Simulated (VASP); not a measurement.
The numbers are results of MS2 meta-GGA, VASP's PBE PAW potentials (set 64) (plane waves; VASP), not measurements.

The input files of a VASP run:

### INCAR
```
! general
SYSTEM  = VN
PREC    = Accurate
ENCUT   = 520
LREAL   = F
LASPH   = T

! electronic loop
EDIFF   = 1E-7
NELM    = 100
ALGO    = Normal
LMAXMIX = 4
LMIXTAU = T

! smearing
ISMEAR  = -5

! functional
METAGGA = MS2

! ions
ISIF    = 2

! output
LWAVE   = F
LCHARG  = F
LORBIT  = 11
NEDOS   = 601
```

File POSCAR:
```
VN
1
    0.0000000000     2.0513081980     2.0513081980
    2.0513081980     0.0000000000     2.0513081980
    2.0513081980     2.0513081980     0.0000000000
V N
1 1
Direct
  0.0000000000   0.0000000000   0.0000000000
  0.5000000000   0.5000000000   0.5000000000
```

### KPOINTS
```
Automatic
0
Gamma
  17 17 17
0 0 0
```

File KPOINTS_OPT:
```
k-points along high-symmetry lines
10
Line-mode
Reciprocal
  0.000000   0.000000   0.000000 ! GAMMA
  0.500000   0.000000   0.500000 ! X

  0.500000   0.000000   0.500000 ! X
  0.625000   0.250000   0.625000 ! U

  0.375000   0.375000   0.750000 ! K
  0.000000   0.000000   0.000000 ! GAMMA

  0.000000   0.000000   0.000000 ! GAMMA
  0.500000   0.500000   0.500000 ! L

  0.500000   0.500000   0.500000 ! L
  0.500000   0.250000   0.750000 ! W

  0.500000   0.250000   0.750000 ! W
  0.500000   0.000000   0.500000 ! X
```

POTCAR, in this order: V_sv N (PBE.64 set). Program: vasp_std.

The run wrote:

File OSZICAR:
```
       N       E                     dE             d eps       ncg     rms          rms(c)
DAV:   1     0.119999821024E+03    0.12000E+03   -0.94235E+03  4290   0.148E+03
DAV:   2    -0.431740421835E+02   -0.16317E+03   -0.15915E+03  4550   0.421E+02
DAV:   3    -0.507708087628E+02   -0.75968E+01   -0.75117E+01  4982   0.896E+01
DAV:   4    -0.509123617284E+02   -0.14155E+00   -0.14016E+00  4933   0.113E+01
DAV:   5    -0.509136685981E+02   -0.13069E-02   -0.13065E-02  4991   0.115E+00    0.373E+01
DAV:   6    -0.282378287207E+02    0.22676E+02   -0.84538E+01  5243   0.116E+02    0.169E+01
DAV:   7    -0.261372374216E+02    0.21006E+01   -0.31825E+01  5030   0.714E+01    0.102E+01
DAV:   8    -0.260547412470E+02    0.82496E-01   -0.23058E+00  4450   0.201E+01    0.556E+00
DAV:   9    -0.258283224031E+02    0.22642E+00   -0.30068E-01  4380   0.896E+00    0.190E+00
DAV:  10    -0.258380616872E+02   -0.97393E-02   -0.30536E-02  4325   0.249E+00    0.274E-01
DAV:  11    -0.258316273620E+02    0.64343E-02   -0.82395E-03  4540   0.116E+00    0.158E-01
DAV:  12    -0.258252570569E+02    0.63703E-02   -0.97460E-03  4290   0.142E+00    0.376E-01
DAV:  13    -0.258319881466E+02   -0.67311E-02   -0.45999E-03  4290   0.965E-01    0.509E-02
DAV:  14    -0.258321186072E+02   -0.13046E-03   -0.38446E-04  4560   0.203E-01    0.517E-02
DAV:  15    -0.258321283773E+02   -0.97701E-05   -0.45204E-05  4300   0.969E-02    0.466E-02
DAV:  16    -0.258321127987E+02    0.15579E-04   -0.77663E-06  4330   0.341E-02    0.273E-02
DAV:  17    -0.258320996808E+02    0.13118E-04   -0.21263E-05  4300   0.602E-02    0.232E-03
DAV:  18    -0.258321013621E+02   -0.16813E-05   -0.79819E-07  4340   0.130E-02    0.978E-04
DAV:  19    -0.258321002482E+02    0.11139E-05   -0.45492E-08  2150   0.233E-03    0.892E-04
DAV:  20    -0.258321002963E+02   -0.48064E-07   -0.35751E-08  2145   0.218E-03
   1 F= -.25832100E+02 E0= -.25832100E+02  d E =0.000000E+00
       N       E                     dE             ncg
```

OUTCAR:
```
------------------------ aborting loop because EDIFF is reached ----------------------------------------
  FORCE on cell =-STRESS in cart. coord.  units (eV):
  Direction    XX          YY          ZZ          XY          YZ          ZX
  --------------------------------------------------------------------------------------
  Total       -0.0126266     -0.0126266     -0.0126266      0.0000000     -0.0000000     -0.0000000
  in kB       -1.1718514     -1.1718514     -1.1718514      0.0000000     -0.0000000     -0.0000000
  external PRESSURE =      -1.1718514 kB  Pullay stress =       0.0000000 kB
  volume of cell :       17.26
      direct lattice vectors                 reciprocal lattice vectors
     0.000000000  2.051308198  2.051308198    -0.243746893  0.243746893  0.243746893
     2.051308198  0.000000000  2.051308198     0.243746893 -0.243746893  0.243746893
     2.051308198  2.051308198  0.000000000     0.243746893  0.243746893 -0.243746893
 POSITION                                       TOTAL-FORCE (eV/Angst)
 -----------------------------------------------------------------------------------
      0.00000      0.00000      0.00000         0.000000      0.000000     -0.000000
      2.05131      2.05131      2.05131        -0.000000      0.000000      0.000000
 -----------------------------------------------------------------------------------
    total drift:                                0.000000     -0.000000     -0.000000
  FREE ENERGIE OF THE ION-ELECTRON SYSTEM (eV)
  ---------------------------------------------------
  free  energy   TOTEN  =       -25.8321002963 eV

  energy  without entropy=      -25.8321002963  energy(sigma->0) =      -25.83210030

 total charge

# of ion       s       p       d       tot
------------------------------------------
    1        2.239   6.283   3.122  11.645
    2        1.265   2.562   0.000   3.827
--------------------------------------------------
tot          3.505   8.846   3.122  15.473
```
(Selected blocks of OUTCAR.)

For a metal the tetrahedron method with Blöchl corrections gives inexact stress and forces.

The compound is VN in the rock salt structure, which distorts at low temperature. It was relaxed first. The run is not spin-polarised, so no magnetic state was tried. VASP warned that the highest band is occupied, so more bands are needed.
